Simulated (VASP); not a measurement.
# Li₄Pb₃Cl₄: schottky barrier of LiCl and Pb

Li₄Pb₃Cl₄, interface, 22 atoms in the cell. PBE, metal-semiconductor superlattice; PAW potentials Cl, Li_sv, Pb_d (PBE set).

Materials: LiCl, Pb; Interface: (001); Units of each material: 4, 3.

## Input

INCAR.step1:
```
SYSTEM = Li4Pb3Cl4
ALGO = Normal ; EDIFF = 1E-7
EDIFFG = -0.005 ; ENCUT = 750
IBRION = 2 ; ISIF = 3
ISMEAR = 0 ; KPAR = 4
LASPH = .True. ; LCHARG = .False.
LREAL = .False. ; LWAVE = .False.
NELM = 100 ; NSW = 30
PREC = Accurate ; SIGMA = 0.05
```

INCAR.step2, as INCAR.step1 but for:
```
- EDIFF = 1E-7
- EDIFFG = -0.005
- IBRION = 2
- ISIF = 3
- NSW = 30
+ EDIFF = 1E-6
+ LVHAR = .True.
```

INCAR.step3:
```
SYSTEM = Li4Pb3Cl4
ALGO = Normal ; EDIFF = 1E-6
EDIFFG = -0.01 ; ENCUT = 340
IBRION = 2 ; ISIF = 3
ISMEAR = 1 ; KPAR = 4
LASPH = .True. ; LATTICE_CONSTRAINTS = .FALSE. .FALSE. .TRUE.
LCHARG = .False. ; LREAL = .False.
LWAVE = .False. ; NELM = 100
NSW = 20 ; PREC = Accurate
SIGMA = 0.15
```

INCAR.step4, as INCAR.step3 but for:
```
- EDIFFG = -0.01
- ENCUT = 340
- LREAL = .False.
- NSW = 20
- SIGMA = 0.15
+ AMIN = 0.01
+ EDIFFG = -0.04
+ ENCUT = 750
+ LREAL = Auto
+ LVHAR = .True.
+ NCORE = 1
+ NSW = 40
+ SIGMA = 0.1
```

KPOINTS.step1:
```
k-points
0
Gamma
  8 8 8
```

KPOINTS.step2:
```
k-points
0
Gamma
  6 6 5
```

KPOINTS.step3:
```
k-points
0
Gamma
  8 8 7
```

KPOINTS.step4:
```
k-points
0
Gamma
  6 6 1
```

POSCAR.step1:
```
LiCl
1.0
    0.0000000000      2.5647700000      2.5647700000
    2.5647700000      0.0000000000      2.5647700000
    2.5647700000      2.5647700000      0.0000000000
Cl Li
1 1
Direct
    0.5000000000      0.5000000000      0.5000000000
    0.0000000000      0.0000000000      0.0000000000
```

POSCAR.step2:
```
LiCl
1.0
    3.6375373589      0.0000000000      0.0000000000
    0.0000000000      3.6375373589      0.0000000000
    0.0000000000      0.0000000000      5.1442546667
Cl Li
2 2
Direct
    0.5000000000      0.5000000000      0.0000000000
    0.0000000000      0.0000000000      0.5000000000
    0.0000000000      0.0000000000      0.0000000000
    0.5000000000      0.5000000000      0.5000000000
```

POSCAR.step3:
```
Pb
1.0
    3.6375373589      0.0000000000      0.0000000000
    0.0000000000      3.6375373589      0.0000000000
    0.0000000000      0.0000000000      4.5833308104
Pb
2
Direct
    0.0000000000      0.0000000000      0.0000000000
    0.5000000000      0.5000000000      0.5000000000
```

POSCAR.step4:
```
Li4Pb3Cl4
1.0
    3.6375373589      0.0000000000      0.0000000000
    0.0000000000      3.6375373589      0.0000000000
    0.0000000000      0.0000000000     34.4470093727
Cl Li Pb
8 8 6
Direct
    0.5000000000      0.5000000000      0.0000000000
    0.0000000000      0.0000000000      0.0746691040
    0.5000000000      0.5000000000      0.1493382080
    0.0000000000      0.0000000000      0.2240073130
    0.5000000000      0.5000000000      0.2986764170
    0.0000000000      0.0000000000      0.3733455210
    0.5000000000      0.5000000000      0.4480146250
    0.0000000000      0.0000000000      0.5226837300
    0.0000000000      0.0000000000      0.0000000000
    0.5000000000      0.5000000000      0.0746691040
    0.0000000000      0.0000000000      0.1493382080
    0.5000000000      0.5000000000      0.2240073130
    0.0000000000      0.0000000000      0.2986764170
    0.5000000000      0.5000000000      0.3733455210
    0.0000000000      0.0000000000      0.4480146250
    0.5000000000      0.5000000000      0.5226837300
    0.0000000000      0.0000000000      0.5838605160
    0.5000000000      0.5000000000      0.6542081460
    0.0000000000      0.0000000000      0.7245557760
    0.5000000000      0.5000000000      0.7949034050
    0.0000000000      0.0000000000      0.8652510350
    0.5000000000      0.5000000000      0.9355986650
```

Commands (each step's output is kept before the next begins):
```
cat potpaw_PBE.64/Cl/POTCAR potpaw_PBE.64/Li_sv/POTCAR > POTCAR
cp INCAR.step1 INCAR
cp KPOINTS.step1 KPOINTS
cp POSCAR.step1 POSCAR
mpirun -np 4 vasp_std > vasp.out
rm WAVECAR CHG
cp INCAR.step2 INCAR
cp KPOINTS.step2 KPOINTS
cp POSCAR.step2 POSCAR
mpirun -np 4 vasp_std > vasp.out
cat potpaw_PBE.64/Pb_d/POTCAR > POTCAR
rm WAVECAR CHG
cp INCAR.step3 INCAR
cp KPOINTS.step3 KPOINTS
cp POSCAR.step3 POSCAR
mpirun -np 4 vasp_std > vasp.out
cat potpaw_PBE.64/Cl/POTCAR potpaw_PBE.64/Li_sv/POTCAR potpaw_PBE.64/Pb_d/POTCAR > POTCAR
rm WAVECAR CHG
cp INCAR.step4 INCAR
cp KPOINTS.step4 KPOINTS
cp POSCAR.step4 POSCAR
mpirun -np 4 vasp_std > vasp.out
```

## Result

- Barrier for holes (eV): 3.21
- Barrier for electrons (eV): 3.07
- Barrier for holes by core potentials (eV): 3.32
- Semiconductor's gap (eV): 6.28

Limits: one abrupt interface was tried, with the metal strained onto the semiconductor; the two barriers add up to the semiconductor's gap, which PBE gives too small.

VASP 6.6.1 took 10620 s on 4 cores (Intel Xeon Platinum 8488C (Sapphire Rapids)), a shared host.
